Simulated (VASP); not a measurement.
An input for the unnamed code (written as the equivalent of a VASP run, and not itself run):

Unnamed-code input:
```yaml
crystal:
  lattice:
    - [2.0459580, -5.7719050, 0.0000000]
    - [2.0459580, 5.7719050, 0.0000000]
    - [0.0000000, 0.0000000, 4.0816440]
  atoms:
    - { symbol: Sn, position: [0.1287100, 0.8712900, 0.2500000] }
    - { symbol: Sn, position: [0.8712900, 0.1287100, 0.7500000] }
    - { symbol: Se, position: [0.3532700, 0.6467300, 0.2500000] }
    - { symbol: Se, position: [0.6467300, 0.3532700, 0.7500000] }
kpoints:
  mp_grid: { grid: [5, 5, 5] }
hamiltonian:
  xc: pbesol
  pseudopotentials: { kind: paw }
scf:
  occupations: { method: fermi_dirac, width: 0.02 }
  max_iter: 100
output: { forces: true, stress: true, eigenvalues: true }
```

**Question.** Write the VASP files for the same calculation (PBEsol).

**Answer.** This is not unique; one that fits is 
File KPOINTS:
```
K-points
0
Gamma
 5 5 5
0 0 0
```

**POSCAR**
```
SnSe
1
    2.0459580000    -5.7719050000     0.0000000000
    2.0459580000     5.7719050000     0.0000000000
    0.0000000000     0.0000000000     4.0816440000
Sn Se
2 2
Direct
  0.1287100000   0.8712900000   0.2500000000
  0.8712900000   0.1287100000   0.7500000000
  0.3532700000   0.6467300000   0.2500000000
  0.6467300000   0.3532700000   0.7500000000
```

### INCAR
```
EDIFF = 1E-6   ! SCF stop (eV)
ALGO = Normal
ISIF = 2
LWAVE = .FALSE.
GGA = PS   ! PBEsol
SIGMA = 0.02
NELM = 100
LCHARG = .FALSE.
LREAL = .FALSE.   ! projection in real space or not
PREC = Accurate
LASPH = .TRUE.   ! aspherical one-centre terms
LMAXMIX = 4
ENCUT = 300
SYSTEM = SnSe
ISMEAR = -1
```

POTCAR, in this order: Sn_d Se (PBE.64 set). Program: vasp_std.

Limits of the translation: each code has its own PAW files, so the cut-off isn't converted (ENCUT is set for VASP's; basis.ecutwfc is left out, and the unnamed code then takes the one that its files recommend); the unnamed code stops its SCF on the density residual and VASP on the energy change (EDIFF).

The structure comes from a computed database's SnSe entry (Cmcm); how it stands against other phases isn't given here. The cell was not relaxed at this level, and its volume differs by -5.9 % from the start's.
